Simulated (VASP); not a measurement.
The system is TaPbO4.

```
CELL_PARAMETERS angstrom
5.20258 0.00000 0.00000
0.00000 6.01863 0.00000
-0.23782 0.00000 5.38729
ATOMIC_POSITIONS crystal
Ta 0.00000 0.17644 0.00000
Ta 0.00000 0.82799 0.50000
Pb 0.50000 0.28899 0.50000
Pb 0.50000 0.68292 0.00000
O 0.74819 0.38317 0.88609
O 0.25181 0.38317 0.11392
O 0.83093 0.08520 0.29957
O 0.16907 0.08520 0.70043
O 0.25082 0.63341 0.65159
O 0.74918 0.63341 0.34841
O 0.22390 0.89560 0.19623
O 0.77610 0.89560 0.80377
```

The cell was built by a generator and needn't be a form met in nature.

Base run:

- Program: VASP 6.6.1
- Functional: PBE
- Potentials or basis: VASP PAW PBE potentials, release 64 (Ta_pv, Pb_d, O)
- Cutoff: 520 eV
- k mesh: 6 × 6 × 6
- Occupations: gaussian, width 0.1 eV
- Spin: no spin polarisation

Its results: band gap on the k mesh 0.26 eV, indirect (least direct gap 0.89 eV); pressure 0.0 GPa; largest force 0.006 eV/Å.

Problem. The run is repeated on the same cell with these changes: functional from PBE to PBEsol. What comes out?

Solution. Band gap on the k mesh 0.24 eV, indirect (least direct gap 0.87 eV); pressure -5.4 GPa; largest force 0.163 eV/Å.

PBEsol binds more tightly than PBE, so the same cell stands under less pressure.

Caveats: spin-orbit coupling is left out, which as a rule narrows the gap of such compounds by several tenths of an eV; the PAW data sets were made with another functional, which shifts forces and pressure a little (some runs).

Wall times with 12 atoms in the input: PBEsol single point, 3.5 min; PBE band structure, 7.4 min. They ran on 8 MPI ranks of Intel Xeon Platinum 8259CL (Skylake/Cascade Lake). Launch command: `mpirun -np 8 vasp_std > vasp.out`. This isn't a like-for-like benchmark. The hosts were shared with other jobs, which can slow a run.
